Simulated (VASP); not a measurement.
# PaGe3 (Pm-3m) in VASP: single point with PBEsol

Aim: the single point of PaGe3 with PBEsol.

All numbers are computed with VASP 6.6.1; they aren't measurements. Logs are shortened: lines on timing, memory, paths and dates and some standing lists are left out, and cuts for length are marked.

**1. The cell of the first run**

It takes space group Pm-3m (No. 221, cubic). Conventional cell: a = 4.271 Å, b = 4.271 Å, c = 4.271 Å, α = 90.00°, β = 90.00°, γ = 90.00°. Pa (site symmetry m-3m) has 12 Ge at 3.02 Å within 4.0 Å. Ge (site symmetry 4/mmm) has 4 Pa at 3.02 Å and 8 Ge at 3.02 Å within 4.0 Å.

**2. Single point, PBEsol, collinear spin**

File INCAR:

```
PREC     = Accurate       # precision mode
ENCUT    = 520            # plane-wave cutoff, eV
EDIFF    = 1E-7           # SCF threshold, eV
ISMEAR   = 0              # smearing method
SIGMA    = 0.05           # smearing width, eV
LREAL    = False          # projectors in reciprocal space
LASPH    = True           # aspherical terms in the spheres
NELM     = 150            # most SCF steps
ALGO     = Normal         # electronic algorithm
ISIF     = 2              # what is computed and relaxed
LWAVE    = False          # write WAVECAR
LCHARG   = False          # write CHGCAR
ISPIN    = 2              # spin polarisation
MAGMOM   = 0.05 0 0 0     # initial moments
LORBIT   = 11             # projections on sites
LMAXMIX  = 6              # l up to which the mixer works
GGA      = PS             # functional
NBANDS   = 40             # bands
```

File KPOINTS:

```
Automatic mesh
0
Gamma
  8 8 8
```

File POSCAR:

```
PaGe3
1.0
    4.2714991743      0.0000000000      0.0000000000
    0.0000000000      4.2714991743      0.0000000000
    0.0000000000      0.0000000000      4.2714991743
Pa Ge
1 3
Direct
    0.0000000000      0.0000000000      0.0000000000
    0.0000000000      0.5000000000      0.5000000000
    0.5000000000      0.5000000000      0.0000000000
    0.5000000000      0.0000000000      0.5000000000
```

Potentials or basis: VASP PAW PBE potentials, release 64 (Pa, Ge_d).

Run with:

```bash
$ cat potpaw_PBE.64/Pa/POTCAR potpaw_PBE.64/Ge_d/POTCAR > POTCAR
$ mpirun -np 1 vasp_std > vasp.out
```

OUTCAR:

```text
PREC = Accurate
   ENCUT = 520
   EDIFF = 1E-7
   ISMEAR = 0
   LREAL = False
   LASPH = True
   NELM = 150
   ISIF = 2
   ISPIN = 2
   LORBIT = 11
   GGA = PS

 ion  position               nearest neighbor table
   1  0.000  0.000  0.000-   2 3.02   3 3.02   4 3.02   2 3.02   4 3.02   2 3.02   3 3.02   2 3.02
                             3 3.02   4 3.02   4 3.02   3 3.02
   2  0.000  0.500  0.500-   1 3.02   1 3.02   1 3.02   1 3.02
   3  0.500  0.500  0.000-   1 3.02   1 3.02   1 3.02   1 3.02
   4  0.500  0.000  0.500-   1 3.02   1 3.02   1 3.02   1 3.02

  LATTYP: Found a simple cubic cell.
 ALAT       =     4.2714991743

  Lattice vectors:

 A1 = (   4.2714991743,   0.0000000000,   0.0000000000)
 A2 = (   0.0000000000,   4.2714991743,   0.0000000000)
 A3 = (   0.0000000000,   0.0000000000,   4.2714991743)

Analysis of symmetry for initial positions (statically):
=====================================================================
 Subroutine PRICEL returns:
 Original cell was already a primitive cell.

 Routine SETGRP: Setting up the symmetry group for a
 simple cubic supercell.

 Subroutine GETGRP returns: Found 48 space group operations
 (whereof 48 operations were pure point group operations)
 out of a pool of 48 trial point group operations.

The static configuration has the point symmetry O_h .

Analysis of symmetry for dynamics (positions and initial velocities):
=====================================================================
 Subroutine PRICEL returns:
 Original cell was already a primitive cell.

 Routine SETGRP: Setting up the symmetry group for a
 simple cubic supercell.

 Subroutine GETGRP returns: Found 48 space group operations
 (whereof 48 operations were pure point group operations)
 out of a pool of 48 trial point group operations.

The dynamic configuration has the point symmetry O_h .

Analysis of structural, dynamic, and magnetic symmetry:
=====================================================================
 Subroutine PRICEL returns:
 Original cell was already a primitive cell.

 Routine SETGRP: Setting up the symmetry group for a
 simple cubic supercell.

 Subroutine GETGRP returns: Found 48 space group operations
 (whereof 48 operations were pure point group operations)
 out of a pool of 48 trial point group operations.

The overall configuration has the point symmetry O_h .

 Subroutine INISYM returns: Found 48 space group operations
 (whereof 48 operations are pure point group operations),
 and found     1 'primitive' translations

[... 134 lines left out ...]
 NGX is ok and might be reduce to    32
   NGX = 15   NGY = 15   NGZ = 15

 number of electron      54.9999934 magnetization      -0.0000307

 number of electron      54.9999934 magnetization       0.0000132

 Free energy of the ion-electron system (eV)
  ---------------------------------------------------
  ext. energy  EPLUGINS =         0.00000000
  ---------------------------------------------------
  free energy    TOTEN  =       -27.10483424 eV

  energy without entropy =      -27.10333328  energy(sigma->0) =      -27.10408376

 E-fermi :   9.0526     XC(G=0): -11.9180

 val. band max:        9.0300070578   @ k =   0.5000   0.5000   0.1250
 cond. band min:       9.0701143030   @ k =   0.5000   0.0000   0.0000
 fundamental gap:      0.0401072452
 Fermi energy:         9.0525911975

 spin component 1

 k-point     1 :       0.0000    0.0000    0.0000
  band No.  band energies     occupation
      1     -32.8745      1.00000
      2     -15.3566      1.00000
      3     -15.3359      1.00000
      4     -15.3359      1.00000
      5     -15.3359      1.00000
      6     -15.2754      1.00000
[... 997 lines left out ...]
     38      13.3880      0.00000
     39      14.3272      0.00000

 [... further k-points ...]

 spin component 2

 k-point     1 :       0.0000    0.0000    0.0000
  band No.  band energies     occupation
      1     -32.8746      1.00000
      2     -15.3566      1.00000
      3     -15.3359      1.00000
      4     -15.3359      1.00000
      5     -15.3359      1.00000
      6     -15.2754      1.00000
[... 997 lines left out ...]
     38      13.3880      0.00000
     39      14.3272      0.00000

 [... further k-points ...]

 [bands above 39 left out]

------------------------ aborting loop because EDIFF is reached ----------------------------------------

  FORCE on cell =-STRESS in cart. coord.  units (eV):
  Direction    XX          YY          ZZ          XY          YZ          ZX
  --------------------------------------------------------------------------------------
  -------------------------------------------------------------------------------------
  Total       -2.1315558     -2.1315558     -2.1315558      0.0000000      0.0000000      0.0000000
  in kB      -43.8193880    -43.8193880    -43.8193880      0.0000000      0.0000000      0.0000000
  external PRESSURE =     -43.8193880 kB  Pullay stress =       0.0000000 kB

 VOLUME and BASIS-vectors are now :
 -----------------------------------------------------------------------------
  energy-cutoff  :      520.00
  volume of cell :       77.94
      direct lattice vectors                 reciprocal lattice vectors
     4.271499174  0.000000000  0.000000000     0.234109843  0.000000000  0.000000000
     0.000000000  4.271499174  0.000000000     0.000000000  0.234109843  0.000000000
     0.000000000  0.000000000  4.271499174     0.000000000  0.000000000  0.234109843

 POSITION                                       TOTAL-FORCE (eV/Angst)
 -----------------------------------------------------------------------------------
      0.00000      0.00000      0.00000         0.000000      0.000000      0.000000
      0.00000      2.13575      2.13575         0.000000      0.000000      0.000000
      2.13575      2.13575      0.00000         0.000000      0.000000      0.000000
      2.13575      0.00000      2.13575         0.000000      0.000000      0.000000
 -----------------------------------------------------------------------------------
    total drift:                                0.000000     -0.000000     -0.000000

  FREE ENERGIE OF THE ION-ELECTRON SYSTEM (eV)
  ---------------------------------------------------
  free  energy   TOTEN  =       -27.1048342428 eV

  energy  without entropy=      -27.1033332780  energy(sigma->0) =      -27.10408376

 total charge

# of ion       s       p       d       f       tot
--------------------------------------------------
    1        2.134   5.893   1.244   1.453  10.724
    2        1.187   1.115  10.024   0.000  12.326
    3        1.187   1.115  10.024   0.000  12.326
    4        1.187   1.115  10.024   0.000  12.326
--------------------------------------------------
tot          5.694   9.238  31.315   1.453  47.700

 magnetization (x)

# of ion       s       p       d       f       tot
--------------------------------------------------
    1        0.000   0.000   0.000  -0.000  -0.000
    2        0.000  -0.000   0.000   0.000   0.000
    3        0.000  -0.000   0.000   0.000   0.000
    4        0.000  -0.000   0.000   0.000   0.000
--------------------------------------------------
tot          0.000  -0.000   0.000  -0.000  -0.000
```

stdout:

```text
POSCAR found type information on POSCAR PaGe
 POSCAR found :  2 types and       4 ions
 scaLAPACK will be used
 -----------------------------------------------------------------------------
|                                                                             |
|                                                                             |
|     You enforced a specific xc type in the INCAR file but a different       |
|     I HOPE YOU KNOW WHAT YOU ARE DOING!                                     |
|                                                                             |
 -----------------------------------------------------------------------------

 LDA part: xc-table for (Slater+PW92), standard interpolation
 POSCAR, INCAR and KPOINTS ok, starting setup
 FFT: planning ... GRIDC
 FFT: planning ... GRID_SOFT
 FFT: planning ... GRID
 WAVECAR not read
 entering main loop
```

Wall time 2.8 min (1 thread of Intel Xeon Platinum 8488C (Sapphire Rapids), shared host); peak memory 0.32 GiB.

Results:

* Free energy: -27.1048 eV
* Pressure: -4.4 GPa
* Net moment: 0.00 μB per cell
* Valence electrons inside the program's atomic spheres: Pa 10.72; Ge 12.33

Caveat: the cell stands under tension; the PAW data sets were made with another functional, which shifts forces and pressure a little; spin-orbit coupling is left out, which moves the levels of the heavy elements.
